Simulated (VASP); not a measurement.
# Li (Im-3m) in VASP: a series of runs

The runs below take Li through single point, with PBEsol.

Everything below comes from runs of VASP 6.6.1. Logs are shortened: lines on timing, memory, paths and dates and some standing lists are left out, and cuts for length are marked.

## Step 1: The crystal as given

The structure is cubic, space group Im-3m (No. 229). Conventional cell: a = 3.430 Å, b = 3.430 Å, c = 3.430 Å, α = 90.00°, β = 90.00°, γ = 90.00°. Around Li (site symmetry m-3m) lie 8 Li at 2.97 Å.

## Step 2: Single point, PBEsol

INCAR reads:

```
PREC = Accurate
ENCUT = 520
EDIFF = 1E-7
ISMEAR = -1
SIGMA = 0.1
LREAL = False
LASPH = True
NELM = 100
ALGO = Normal
ISIF = 2
LWAVE = False
LCHARG = False
GGA = PS
NBANDS = 8
```

KPOINTS reads:

```
regular mesh
0
Gamma
  21 21 21
```

POSCAR reads:

```
Li
1.0
   -1.7148604760      1.7148604760      1.7148604760
    1.7148604760     -1.7148604760      1.7148604760
    1.7148604760      1.7148604760     -1.7148604760
Li
1
Direct
    0.0000000000      0.0000000000      0.0000000000
```

Potentials or basis: VASP PAW PBE potentials, release 64 (Li_sv).

Command:

```
$ cat potpaw_PBE.64/Li_sv/POTCAR > POTCAR
$ mpirun -np 1 vasp_std > vasp.out
```

OUTCAR:

```text
PREC = Accurate
   ENCUT = 520
   EDIFF = 1E-7
   ISMEAR = -1
   LREAL = False
   LASPH = True
   NELM = 100
   ISIF = 2
   GGA = PS

 ion  position               nearest neighbor table
   1  0.000  0.000  0.000-

  LATTYP: Found a body centered cubic cell.
 ALAT       =     3.4297209520

  Lattice vectors:

 A1 = (  -1.7148604760,   1.7148604760,   1.7148604760)
 A2 = (   1.7148604760,  -1.7148604760,   1.7148604760)
 A3 = (   1.7148604760,   1.7148604760,  -1.7148604760)

Analysis of symmetry for initial positions (statically):
=====================================================================
 Subroutine PRICEL returns:
 Original cell was already a primitive cell.

 Routine SETGRP: Setting up the symmetry group for a
 body centered cubic supercell.

 Subroutine GETGRP returns: Found 48 space group operations
[... 9 lines left out ...]

 Routine SETGRP: Setting up the symmetry group for a
 body centered cubic supercell.

 Subroutine GETGRP returns: Found 48 space group operations
[... 11 lines left out ...]
                                     Primitive cell

  volume of cell :      20.1719

  direct lattice vectors                    reciprocal lattice vectors
    -1.714860476  1.714860476  1.714860476     0.000000000  0.291568910  0.291568910
     1.714860476 -1.714860476  1.714860476     0.291568910  0.000000000  0.291568910
     1.714860476  1.714860476 -1.714860476     0.291568910  0.291568910  0.000000000

  length of vectors
     2.970225472  2.970225472  2.970225472     0.412340707  0.412340707  0.412340707

  position of ions in fractional coordinates (direct lattice)
     0.000000000  0.000000000  0.000000000

  ion indices of the primitive-cell ions
   primitive index   ion index
                 1           1

----------------------------------------------------------------------------------------

 KPOINTS: regular mesh

Automatic generation of k-mesh.
 Grid dimensions read from file:
 generate k-points for:   21   21   21

 Generating k-lattice:

  Cartesian coordinates                     Fractional coordinates (reciprocal lattice)
     0.000000000  0.013884234  0.013884234     0.047619048  0.000000000  0.000000000
     0.013884234  0.000000000  0.013884234     0.000000000  0.047619048  0.000000000
     0.013884234  0.013884234  0.000000000     0.000000000  0.000000000  0.047619048

  Length of vectors
     0.019635272  0.019635272  0.019635272

  Shift w.r.t. Gamma in fractional coordinates (k-lattice)
     0.000000000  0.000000000  0.000000000

 Subroutine IBZKPT returns following result:
 ===========================================

 Found    286 irreducible k-points:

 Following reciprocal coordinates:
            Coordinates               Weight
  0.000000  0.000000  0.000000      1.000000
  0.047619  0.000000  0.000000     12.000000
  0.095238  0.000000  0.000000     12.000000
  0.142857  0.000000  0.000000     12.000000
  0.190476  0.000000  0.000000     12.000000
  0.238095  0.000000  0.000000     12.000000
[... 16 lines left out ...]
  0.142857  0.095238 -0.000000     48.000000
  0.190476  0.095238 -0.000000     48.000000
 [... further k-points ...]
   k-points           NKPTS =    286   k-points in BZ     NKDIM =    286   number of bands    NBANDS=      8
   number of dos      NEDOS =    301   number of ions     NIONS =      1
   total plane-waves  NPLWV =  13824
   dimension x,y,z NGX =    24 NGY =   24 NGZ =   24
   dimension x,y,z NGXF=    48 NGYF=   48 NGZF=   48
   ions per type =               1
   NGX,Y,Z   is equivalent  to a cutoff of  13.43, 13.43, 13.43 a.u.
   NGXF,Y,Z  is equivalent  to a cutoff of  26.87, 26.87, 26.87 a.u.
 SYSTEM =  unknown system
   PREC   = accura    normal or accurate (medium, high low for compatibility)
   ISTART =      0    job   : 0-new  1-cont  2-samecut
   ICHARG =      2    charge: 1-file 2-atom 10-const
   ISPIN  =      1    spin polarized calculation?
   LNONCOLLINEAR =      F non collinear calculations
   LSORBIT =      F    spin-orbit coupling
   LASPH  =      T    aspherical Exc in radial PAW
   ENCUT  =  520.0 eV  38.22 Ry    6.18 a.u.   5.52  5.52  5.52*2*pi/ulx,y,z
   NELM   =    100;   NELMIN=  2; NELMDL= -5     # of ELM steps
   EDIFF  = 0.1E-06   stopping-criterion for ELM
   LREAL  =      F    real-space projection
   EDIFFG = 0.1E-05   stopping-criterion for IOM
   NSW    =      0    number of steps for IOM
   IBRION =     -1    ionic relax: 0-MD 1-quasi-New 2-CG
   NFREE  =      0    steps in history (QN), initial steepest desc. (CG)
   ISIF   =      2    stress and relaxation
   ISYM   =      2    0-nonsym 1-usesym 2-fastsym
   POTIM  = 0.5000    time-step for ionic-motion
   TEBEG  =    0.0;   TEEND  =   0.0 temperature during run
   PSTRESS=    0.0 pullay stress
   NELECT =       3.0000    total number of electrons
   NUPDOWN=      -1.0000    fix difference up-down
   EMIN   =  10.00;   EMAX   =-10.00  energy-range for DOS
   EFERMI =   0.00;   METHOD = LEGACY
   ISMEAR =    -1;   SIGMA  =   0.10  broadening in eV -4-tet -1-fermi 0-gaus
   EFERMI_NEDOS =   21; number of points for ismear=-14 and -15
   IALGO  =     38    algorithm
   IMIX   =      4    mixing-type and parameters
     AMIX     =   0.40;   BMIX     =  1.00
     AMIX_MAG =   1.60;   BMIX_MAG =  1.00
  volume/ion in A,a.u.               =      20.17       136.13
  Fermi-wavevector in a.u.,A,eV,Ry     =   0.867361  1.639074 10.235864  0.752315
  Thomas-Fermi vector in A             =   1.985884
   LORBIT       =      0    0 simple, 1 ext, 2 COOP (PROOUT), +10 PAW based schemes
   GGA     = PS    functional components
   LHFCALC =     F    Hartree Fock is set to
   AEXX    =    0.0000 exact exchange contribution
   IVDW    =     0    specifies the selected vdW correction
   LEPSILON=     F    determine dielectric tensor
   LRPA    =     F    only Hartree local field effects (RPA)
 non-spin polarized calculation
  energy-cutoff  :      520.00
  volume of cell :       20.17
 maximum number of plane-waves:       563
 NGX is ok and might be reduce to    24
   NGX = 11   NGY = 11   NGZ = 11

 number of electron       3.0000002 magnetization

 Free energy of the ion-electron system (eV)
  ---------------------------------------------------
  ext. energy  EPLUGINS =         0.00000000
  ---------------------------------------------------
  free energy    TOTEN  =        -1.97350893 eV

  energy without entropy =       -1.95740292  energy(sigma->0) =       -1.96545592

 E-fermi :   0.6506     XC(G=0):  -7.0294

 val. band max:        0.6295107591   @ k =   0.2381   0.1905   0.0952
 cond. band min:       0.6662651674   @ k =   0.4286   0.0476   0.0000
 fundamental gap:      0.0367544083
 Fermi energy:         0.6506229847

 k-point     1 :       0.0000    0.0000    0.0000
  band No.  band energies     occupation
      1     -45.2645      2.00000
      2      -2.9206      2.00000
      3      15.3210      0.00000
      4      15.3210      0.00000
      5      15.3210      0.00000
      6      20.0580      0.00000
      7      20.0580      0.00000
      8      20.0580      0.00000

 k-point     2 :       0.0476    0.0000    0.0000
  band No.  band energies     occupation
      1     -45.2640      2.00000
      2      -2.8776      2.00000
      3      15.0285      0.00000
      4      15.0887      0.00000
      5      15.2443      0.00000
      6      19.2643      0.00000
      7      19.3896      0.00000
      8      20.4027      0.00000

 k-point     3 :       0.0952    0.0000    0.0000
  band No.  band energies     occupation
      1     -45.2627      2.00000
      2      -2.7488      2.00000
      3      14.1379      0.00000
      4      14.5370      0.00000
      5      15.0206      0.00000
      6      18.2649      0.00000
      7      18.4247      0.00000
      8      20.0379      0.00000

 k-point     4 :       0.1429    0.0000    0.0000
  band No.  band energies     occupation
      1     -45.2606      2.00000
      2      -2.5341      2.00000
      3      12.7967      0.00000
      4      13.8770      0.00000
      5      14.6765      0.00000
      6      17.5252      0.00000
      7      17.7298      0.00000
      8      19.8820      0.00000

 k-point     5 :       0.1905    0.0000    0.0000
  band No.  band energies     occupation
      1     -45.2578      2.00000
      2      -2.2332      2.00000
      3      11.2772      0.00000
      4      13.2245      0.00000
      5      14.2622      0.00000
      6      16.7275      0.00000
      7      17.4925      0.00000
      8      19.9747      0.00000

 k-point     6 :       0.2381    0.0000    0.0000
  band No.  band energies     occupation
      1     -45.2548      2.00000
      2      -1.8474      2.00000
      3       9.7463      0.00000
      4      12.6305      0.00000
      5      13.8327      0.00000
      6      16.0400      0.00000
      7      17.4198      0.00000
      8      20.2719      0.00000

 k-point     7 :       0.2857    0.0000    0.0000
  band No.  band energies     occupation
      1     -45.2516      2.00000
      2      -1.3790      2.00000
      3       8.2805      0.00000
      4      12.1188      0.00000
      5      13.4314      0.00000
      6      15.4654      0.00000
      7      17.4510      0.00000
      8      20.7335      0.00000
[... 133 lines left out ...]
 k-point    20 :       0.4286    0.0476    0.0000
  band No.  band energies     occupation
      1     -45.2438      2.00000
      2       0.6663      0.92195
      3       4.2946      0.00000
      4      10.9127      0.00000
      5      12.1050      0.00000
      6      15.0219      0.00000
      7      17.9079      0.00000
      8      22.9860      0.00000

 k-point    21 :       0.4762    0.0476    0.0000
  band No.  band energies     occupation
      1     -45.2433      2.00000
      2       0.9261      0.11966
      3       3.9298      0.00000
      4      10.8603      0.00000
      5      12.0553      0.00000
      6      14.9683      0.00000
      7      17.9484      0.00000
      8      23.3244      0.00000

 k-point    22 :       0.0952    0.0952    0.0000
  band No.  band energies     occupation
      1     -45.2594      2.00000
      2      -2.4049      2.00000
      3      12.7129      0.00000
      4      12.8954      0.00000
      5      14.1094      0.00000
      6      17.5936      0.00000
      7      17.8765      0.00000
      8      19.9702      0.00000

 k-point    23 :       0.1429    0.0952   -0.0000
  band No.  band energies     occupation
      1     -45.2568      2.00000
      2      -2.1036      2.00000
      3      11.2867      0.00000
      4      12.2166      0.00000
      5      13.5802      0.00000
      6      17.4539      0.00000
      7      17.6684      0.00000
      8      20.1160      0.00000

 k-point    24 :       0.1905    0.0952   -0.0000
  band No.  band energies     occupation
      1     -45.2538      2.00000
      2      -1.7169      2.00000
      3       9.7790      0.00000
      4      11.6451      0.00000
      5      13.0752      0.00000
      6      17.2783      0.00000
      7      17.5257      0.00000
      8      20.3983      0.00000

 [... further k-points ...]
[... 5 lines left out ...]
  --------------------------------------------------------------------------------------
  -------------------------------------------------------------------------------------
  Total       -0.0044525     -0.0044525     -0.0044525      0.0000000      0.0000000     -0.0000000
  in kB       -0.3536482     -0.3536482     -0.3536482      0.0000000      0.0000000     -0.0000000
  external PRESSURE =      -0.3536482 kB  Pullay stress =       0.0000000 kB

 VOLUME and BASIS-vectors are now :
 -----------------------------------------------------------------------------
  energy-cutoff  :      520.00
  volume of cell :       20.17
      direct lattice vectors                 reciprocal lattice vectors
    -1.714860476  1.714860476  1.714860476     0.000000000  0.291568910  0.291568910
     1.714860476 -1.714860476  1.714860476     0.291568910  0.000000000  0.291568910
     1.714860476  1.714860476 -1.714860476     0.291568910  0.291568910  0.000000000

 POSITION                                       TOTAL-FORCE (eV/Angst)
 -----------------------------------------------------------------------------------
      0.00000      0.00000      0.00000         0.000000     -0.000000      0.000000
 -----------------------------------------------------------------------------------
    total drift:                               -0.000000     -0.000000      0.000000

  FREE ENERGIE OF THE ION-ELECTRON SYSTEM (eV)
  ---------------------------------------------------
  free  energy   TOTEN  =        -1.9735089276 eV

  energy  without entropy=       -1.9574029215  energy(sigma->0) =       -1.96545592
```

It took 32 s on 1 thread of AMD EPYC 7R13 (Zen 3), shared host; peak memory 0.12 GiB.

Results:

* Free energy: -1.9735 eV
* Band gap on the k mesh: none (metal or under the smearing width)

Levels at points of the mesh, in eV from the Fermi level:
| k point | band 1 | band 2 | band 3 | band 4 | band 5 |
| --- | --- | --- | --- | --- | --- |
| (0.00, 0.00, 0.00) | -45.92 | -3.57 | 14.67 | 14.67 | 14.67 |

Caveat: the cutoff is under 1.25 times the usual one of these potentials, so pressure, stress and relaxed cells hold a basis-set (Pulay) error; the PAW data sets were made with another functional, which shifts forces and pressure a little.

## Step 3: Single point, PBEsol

This run uses another cell than the first one, of 20.98 Å³/atom, 1.040 times its volume.

INCAR reads:

```
SYSTEM = Li
PREC = Accurate ; ENCUT = 520
EDIFF = 1E-6 ; ISMEAR = -1
SIGMA = 0.1 ; LREAL = .FALSE.
LASPH = .TRUE. ; NELM = 100
ALGO = Normal ; ISIF = 2
LWAVE = .FALSE. ; LCHARG = .FALSE.
GGA = PS ; NBANDS = 8
```

KPOINTS reads:

```
Automatic mesh
0
G
  21 21 21
  0 0 0
```

POSCAR reads:

```
Li
1.0
   -1.7374270175      1.7374270175      1.7374270175
    1.7374270175     -1.7374270175      1.7374270175
    1.7374270175      1.7374270175     -1.7374270175
Li
1
Direct
    0.0000000000      0.0000000000      0.0000000000
```

Potentials or basis: VASP PAW PBE potentials, release 64 (Li_sv).

Command:

```
$ cat potpaw_PBE.64/Li_sv/POTCAR > POTCAR
$ mpirun -np 1 vasp_std > vasp.out
```

Run time: 34 s. Hardware: 1 thread of AMD EPYC 7R13 (Zen 3), shared host; peak memory 0.13 GiB.

Results (log left out):

```
Free energy            : -1.9727 eV
Band gap on the k mesh : none (metal or under the smearing width)
```

Levels at points of the mesh, in eV from the Fermi level:
```csv
k point,band 1,band 2,band 3,band 4
"(0.00, 0.00, 0.00)",-45.98,-3.52,14.27,14.27
```

Caveat: the cutoff is under 1.25 times the usual one of these potentials, so pressure, stress and relaxed cells hold a basis-set (Pulay) error; the PAW data sets were made with another functional, which shifts forces and pressure a little.
